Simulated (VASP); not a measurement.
```yaml
crystal:
  lattice:
    - [1.36478, -2.36387, 0.00000]
    - [1.36478, 2.36387, 0.00000]
    - [0.00000, 0.00000, 4.37274]
  atoms:
    - { symbol: Tc, position: [0.33333, 0.66667, 0.25000] }
    - { symbol: Tc, position: [0.66667, 0.33333, 0.75000] }
```

Method: PBE GGA with D4 dispersion, VASP's PBE PAW potentials (set 64) (plane waves; VASP 6.6.1). Numerical set-up: 520 eV cut-off, 17×17×9 Γ-centred mesh, tetrahedra with Blöchl corrections, potentials Tc_pv.

### Question
Tabulate the total density of states (states/eV per cell) against energy (eV; zero at the valence-band maximum or, without a gap, the Fermi level).

### Answer

(E (eV), DOS (states/eV)): (-9.98, 0.00); (-9.74, 0.00); (-9.50, 0.00); (-9.26, 0.00); (-9.02, 0.00); (-8.90, 0.00); (-8.66, 0.00); (-8.42, 0.00); (-8.18, 0.00); (-7.94, 0.00); (-7.70, 0.00); (-7.46, 0.00); (-7.22, 0.03); (-6.98, 0.07); (-6.74, 0.10); (-6.62, 0.11); (-6.38, 0.14); (-6.14, 0.17); (-5.90, 0.21); (-5.66, 0.32); (-5.42, 1.25); (-5.18, 2.38); (-4.94, 2.67); (-4.70, 3.18); (-4.46, 2.54); (-4.34, 2.29); (-4.10, 2.25); (-3.86, 1.53); (-3.62, 3.19); (-3.38, 2.05); (-3.14, 2.38); (-2.90, 2.82); (-2.66, 2.37); (-2.42, 0.97); (-2.18, 1.80); (-2.06, 3.12); (-1.82, 3.18); (-1.58, 2.54); (-1.34, 2.94); (-1.10, 3.29); (-0.86, 2.74); (-0.62, 3.09); (-0.38, 2.83); (-0.14, 2.10); (0.10, 1.82); (0.22, 1.79); (0.46, 1.72); (0.70, 1.58); (0.94, 1.51); (1.18, 1.44); (1.42, 1.38); (1.66, 1.45); (1.90, 1.51); (2.14, 2.16); (2.38, 2.29); (2.50, 2.45); (2.74, 3.30); (2.98, 3.25); (3.22, 2.83); (3.46, 0.79)
Within 2 eV below the Fermi level the largest weight inside VASP's projection spheres is Tc d.

The compound is Tc in the hcp structure. It was relaxed first. The run held only 17 bands for 26 electrons (4p included), so the density near the top of the energy range lacks states from higher bands, and its fall at the last point shouldn't be read as the true upper edge of the d bands.
